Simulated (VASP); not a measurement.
Computed with PBE GGA, VASP's PBE PAW potentials (set 64) (plane waves; VASP 6.6.1).

VASP ran on this input.

POSCAR:
```
Li2S
1
    0.0000000000     2.9172000000     2.9172000000
    2.9172000000     0.0000000000     2.9172000000
    2.9172000000     2.9172000000     0.0000000000
Li S
2 1
Direct
  0.2500000000   0.2500000000   0.2500000000
  0.7500000000   0.7500000000   0.7500000000
  0.0000000000   0.0000000000   0.0000000000
```

**KPOINTS**
```
K-points
0
Gamma
 6 6 6
0 0 0
```

**INCAR**
```
ALGO  =  Normal
EDIFF  =  1E-6
ENCUT  =  520
GGA  =  PE
ISIF  =  2
ISMEAR  =  2
LASPH  =  T
LCHARG  =  F
LREAL  =  F
LWAVE  =  F
NELM  =  100
PREC  =  Accurate
SIGMA  =  0.1
SYSTEM  =  Li2S
```

POTCAR, in this order: Li_sv S (PBE.64 set). Program: vasp_std.

Output of the run:

**OSZICAR**
```
       N       E                     dE             d eps       ncg     rms          rms(c)
DAV:   1     0.397996067232E+02    0.39800E+02   -0.56922E+03   320   0.118E+03
DAV:   2    -0.657958676552E+01   -0.46379E+02   -0.44073E+02   424   0.188E+02
DAV:   3    -0.119204772574E+02   -0.53409E+01   -0.53233E+01   536   0.555E+01
DAV:   4    -0.122802796020E+02   -0.35980E+00   -0.35931E+00   492   0.134E+01
DAV:   5    -0.122859375351E+02   -0.56579E-02   -0.56576E-02   504   0.171E+00    0.373E+00
DAV:   6    -0.119716648371E+02    0.31427E+00   -0.72674E-01   340   0.380E+00    0.282E+00
DAV:   7    -0.119587007160E+02    0.12964E-01   -0.18993E-01   444   0.217E+00    0.172E+00
DAV:   8    -0.119709961697E+02   -0.12295E-01   -0.36380E-02   418   0.132E+00    0.559E-01
DAV:   9    -0.119702658865E+02    0.73028E-03   -0.24650E-03   430   0.302E-01    0.248E-01
DAV:  10    -0.119709884376E+02   -0.72255E-03   -0.18551E-03   356   0.262E-01    0.139E-01
DAV:  11    -0.119709856434E+02    0.27943E-05   -0.88831E-05   458   0.759E-02    0.419E-02
DAV:  12    -0.119709944327E+02   -0.87894E-05   -0.11704E-05   354   0.255E-02    0.893E-03
DAV:  13    -0.119709939924E+02    0.44032E-06   -0.49503E-06   460   0.132E-02
   1 F= -.11970994E+02 E0= -.11970972E+02  d E =-.892156E-04
```

File OUTCAR:
```
------------------------ aborting loop because EDIFF is reached ----------------------------------------
  FORCE on cell =-STRESS in cart. coord.  units (eV):
  Direction    XX          YY          ZZ          XY          YZ          ZX
  --------------------------------------------------------------------------------------
  Total       -0.7633713     -0.7633713     -0.7633713      0.0000000      0.0000000     -0.0000000
  in kB      -24.6330279    -24.6330279    -24.6330279      0.0000000      0.0000000     -0.0000000
  external PRESSURE =     -24.6330279 kB  Pullay stress =       0.0000000 kB
  volume of cell :       49.65
      direct lattice vectors                 reciprocal lattice vectors
     0.000000000  2.917200000  2.917200000    -0.171397230  0.171397230  0.171397230
     2.917200000  0.000000000  2.917200000     0.171397230 -0.171397230  0.171397230
     2.917200000  2.917200000  0.000000000     0.171397230  0.171397230 -0.171397230
 POSITION                                       TOTAL-FORCE (eV/Angst)
 -----------------------------------------------------------------------------------
      1.45860      1.45860      1.45860         0.000000      0.000000      0.000000
      4.37580      4.37580      4.37580        -0.000000     -0.000000     -0.000000
      0.00000      0.00000      0.00000        -0.000000     -0.000000     -0.000000
 -----------------------------------------------------------------------------------
    total drift:                                0.000000     -0.000000      0.000000
  FREE ENERGIE OF THE ION-ELECTRON SYSTEM (eV)
  ---------------------------------------------------
  free  energy   TOTEN  =       -11.9709939924 eV

  energy  without entropy=      -11.9709047768  energy(sigma->0) =      -11.97097169
```
(Selected blocks of OUTCAR.)

**OUTCAR**
```
 val. band max:        1.0494097210   @ k =   0.0000   0.0000   0.0000

 cond. band min:       4.4748862284   @ k =   0.5000   0.5000   0.0000


 Fermi energy:         1.1239981708

 k-point     1 :       0.0000    0.0000    0.0000
  band No.  band energies     occupation
      1     -43.2776      2.00000
      2     -43.2452      2.00000
      3      -9.7941      2.00000
      4       1.0494      2.06359
      5       1.0494      2.06359
      6       1.0494      2.06359
      7       4.9753      0.00000
      8       7.2365      0.00000
      9       7.2366      0.00000
     10       7.2366      0.00000

 k-point     2 :       0.1667    0.0000    0.0000
  band No.  band energies     occupation
      1     -43.2752      2.00000
      2     -43.2472      2.00000
      3      -9.7077      2.00000
      4       0.1688      2.00000
      5       0.9183      1.99021
      6       0.9183      1.99021
      7       5.6436      0.00000
      8       7.5849      0.00000
      9       7.5849      0.00000
     10       7.7391      0.00000

 k-point     3 :       0.3333    0.0000    0.0000
  band No.  band energies     occupation
      1     -43.2691      2.00000
      2     -43.2529      2.00000
      3      -9.5196      2.00000
      4      -1.0851      2.00000
      5       0.6910      2.00000
      6       0.6910      2.00000
      7       6.4775      0.00000
      8       7.7408      0.00000
      9       7.7408      0.00000
     10       8.6947      0.00000

 k-point     4 :       0.5000    0.0000    0.0000
  band No.  band energies     occupation
      1     -43.2609      2.00000
      2     -43.2608      2.00000
      3      -9.4164      2.00000
      4      -1.6008      2.00000
      5       0.5908      2.00000
      6       0.5908      2.00000
      7       6.8333      0.00000
      8       7.5794      0.00000
      9       7.5794      0.00000
     10       9.1132      0.00000

 k-point     5 :       0.1667    0.1667    0.0000
...
```

The compound is Li2S in the antifluorite structure. The cell was not relaxed at this level. The run is one of a series of settings (ISMEAR = 2, SIGMA = 0.1 against the base run), some of them coarse on purpose.
